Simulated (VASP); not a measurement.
Here is a VASP 6.6.1 calculation.

The input INCAR:

```
SYSTEM = CeTe
  PREC = Accurate
  ENCUT = 520
  EDIFF = 1E-7
  ISMEAR = 0
  SIGMA = 0.05
  LREAL = .False.
  LASPH = .True.
  NELM = 120
  ALGO = Normal
  ISIF = 2
  LWAVE = .False.
  LCHARG = .True.
  ISPIN = 2
  MAGMOM = 1 0
  LORBIT = 11
  NUPDOWN = 2
  LMAXMIX = 6
  LDAU = .True.
  LDAUTYPE = 2
  LDAUL = 3 -1
  LDAUU = 6 0
  LDAUJ = 0 0
  LDAUPRINT = 1
  GGA = CA
  LELF = .True.
  LVHAR = .True.
  NBANDS = 20
```

Contents of KPOINTS:

```
Automatic mesh
0
Gamma
  7 7 7
  0 0 0
```

POSCAR

```
CeTe
1.0
    1.6254355300      0.9384456400      5.1861606600
   -1.6254355300      0.9384456400      5.1861606600
    0.0000000000     -1.8768912900      5.1861606600
Ce Te
1 1
Direct
    0.5000000000      0.5000000000      0.5000000000
    0.0000000000      0.0000000000      0.0000000000
```

Potentials or basis: VASP PAW LDA potentials, release 64 (Ce, Te).

The run is started by

```bash
$ cat potpaw_LDA.64/Ce/POTCAR potpaw_LDA.64/Te/POTCAR > POTCAR
$ mpirun -np 1 vasp_std > vasp.out
```

Question: What does it give for the pressure?

Answer: 16.2 GPa.

Eigenvalues of the final occupation matrices:
```csv
site,spin,trace,eigenvalues
site 1 f,1,1.04,0.01 0.01 0.01 0.02 0.02 0.02 0.97
site 1 f,2,0.03,0.00 0.00 0.00 0.00 0.01 0.01 0.01
```

Caveat: the magnetic or orbital state may not be the lowest; spin-orbit coupling is left out, which moves the levels of the heavy elements; the total moment is fixed, so each spin has its own Fermi level. The state reached can hang on the start; a lower one may exist.

The LDA+U single point behind this (2 atoms in its input) took 2.5 min on one MPI rank of Intel Xeon 6975P-C (Granite Rapids). The host was shared with other jobs.
